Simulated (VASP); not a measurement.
Method: LDA (Ceperley-Alder, Perdew-Zunger), VASP's LDA PAW potentials (set 64) (plane waves; VASP).

VASP ran on this input.

KPOINTS:
```
Automatic
0
gamma
 7 7 7
0 0 0
```

**POSCAR**
```
Mg2Ge
4.5184120
  0.0000000000   0.7071068331   0.7071068331
  0.7071068331   0.0000000000   0.7071068331
  0.7071068331   0.7071068331   0.0000000000
Mg Ge
2 1
direct
  0.2500000000   0.2500000000   0.2500000000
  0.7500000000   0.7500000000   0.7500000000
  0.0000000000   0.0000000000   0.0000000000
```

INCAR:
```
SYSTEM=Mg2Ge
PREC=Accurate; ENCUT=300; LREAL=F
LASPH=T
EDIFF=1E-6; NELM=100; ALGO=Normal
LMAXMIX=4
ISMEAR=-1; SIGMA=0.02
ISIF=2
LWAVE=F; LCHARG=F
```

POTCAR, in this order: Mg Ge_d (LDA.64 set). Program: vasp_std.

Output

**OSZICAR**
```
       N       E                     dE             d eps       ncg     rms          rms(c)
DAV:   1     0.659291776951E+02    0.65929E+02   -0.70768E+03   555   0.164E+03
DAV:   2    -0.251384333133E+01   -0.68443E+02   -0.66688E+02   550   0.334E+02
DAV:   3    -0.102443931848E+02   -0.77305E+01   -0.77104E+01   655   0.864E+01
DAV:   4    -0.104233398084E+02   -0.17895E+00   -0.17891E+00   610   0.135E+01
DAV:   5    -0.104268844275E+02   -0.35446E-02   -0.35446E-02   643   0.199E+00    0.336E+00
DAV:   6    -0.994812288403E+01    0.47876E+00   -0.68822E-01   625   0.432E+00    0.170E+00
DAV:   7    -0.985081327593E+01    0.97310E-01   -0.29155E-01   650   0.355E+00    0.536E-01
DAV:   8    -0.984767289817E+01    0.31404E-02   -0.16558E-02   615   0.210E+00    0.113E-01
DAV:   9    -0.984731968422E+01    0.35321E-03   -0.13033E-03   650   0.664E-01    0.233E-02
DAV:  10    -0.984731251242E+01    0.71718E-05   -0.61828E-05   605   0.676E-02    0.764E-03
DAV:  11    -0.984731390809E+01   -0.13957E-05   -0.58082E-06   625   0.279E-02    0.309E-03
DAV:  12    -0.984731350360E+01    0.40449E-06   -0.13891E-06   355   0.131E-02
   1 F= -.98473135E+01 E0= -.98473096E+01  d E =-.784458E-05
```

**OUTCAR**
```
------------------------ aborting loop because EDIFF is reached ----------------------------------------
  FORCE on cell =-STRESS in cart. coord.  units (eV):
  Direction    XX          YY          ZZ          XY          YZ          ZX
  --------------------------------------------------------------------------------------
  Total       -1.3960812     -1.3960812     -1.3960812      0.0000000      0.0000000     -0.0000000
  in kB      -34.2908827    -34.2908827    -34.2908827      0.0000000      0.0000000     -0.0000000
  external PRESSURE =     -34.2908827 kB  Pullay stress =       0.0000000 kB
  volume of cell :       65.23
      direct lattice vectors                 reciprocal lattice vectors
     0.000000000  3.195000000  3.195000000    -0.156494523  0.156494523  0.156494523
     3.195000000  0.000000000  3.195000000     0.156494523 -0.156494523  0.156494523
     3.195000000  3.195000000  0.000000000     0.156494523  0.156494523 -0.156494523
  FREE ENERGIE OF THE ION-ELECTRON SYSTEM (eV)
  ---------------------------------------------------
  free  energy   TOTEN  =        -9.8473135036 eV

  energy  without entropy=       -9.8473056590  energy(sigma->0) =       -9.84730958
```
(Selected blocks of OUTCAR.)

**OUTCAR**
```
 val. band max:        3.3149263931   @ k =   0.0000   0.0000   0.0000

 cond. band min:       3.5913164073   @ k =   0.4286   0.4286   0.0000


 Fermi energy:         3.4461384088

 k-point     1 :       0.0000    0.0000    0.0000
  band No.  band energies     occupation
      1     -20.4989      2.00000
      2     -20.4989      2.00000
      3     -20.4989      2.00000
      4     -20.4804      2.00000
      5     -20.4804      2.00000
      6      -6.4433      2.00000
      7       3.3149      1.99717
      8       3.3149      1.99717
      9       3.3149      1.99717
     10       4.2155      0.00000
     11       6.1061      0.00000
     12       6.1061      0.00000
     13       6.1061      0.00000

 k-point     2 :       0.1429    0.0000    0.0000
  band No.  band energies     occupation
      1     -20.4997      2.00000
      2     -20.4992      2.00000
      3     -20.4992      2.00000
      4     -20.4815      2.00000
      5     -20.4815      2.00000
      6      -6.2769      2.00000
      7       1.7002      2.00000
      8       3.1178      2.00000
      9       3.1178      2.00000
     10       4.8603      0.00000
     11       6.4415      0.00000
     12       6.4415      0.00000
     13       6.7162      0.00000

 k-point     3 :       0.2857    0.0000    0.0000
  band No.  band energies     occupation
      1     -20.4994      2.00000
      2     -20.4988      2.00000
      3     -20.4988      2.00000
      4     -20.4813      2.00000
      5     -20.4813      2.00000
      6      -5.8257      2.00000
      7      -0.1193      2.00000
      8       2.7967      2.00000
      9       2.7967      2.00000
     10       4.5141      0.00000
     11       6.4692      0.00000
     12       6.4692      0.00000
     13       8.3163      0.00000

 k-point     4 :       0.4286    0.0000    0.0000
  band No.  band energies     occupation
      1     -20.4994      2.00000
      2     -20.4986      2.00000
      3     -20.4986      2.00000
...
```

At this cut-off the stress carries a Pulay error, which pulls relaxed volumes low.

The structure is a typed Mg2Ge crystal (Fm-3m). The cell was not relaxed at this level. The run is one of a series of settings (GGA removed, POTCAR Mg Ge_d (LDA.64 set) against the base run), some of them coarse on purpose.
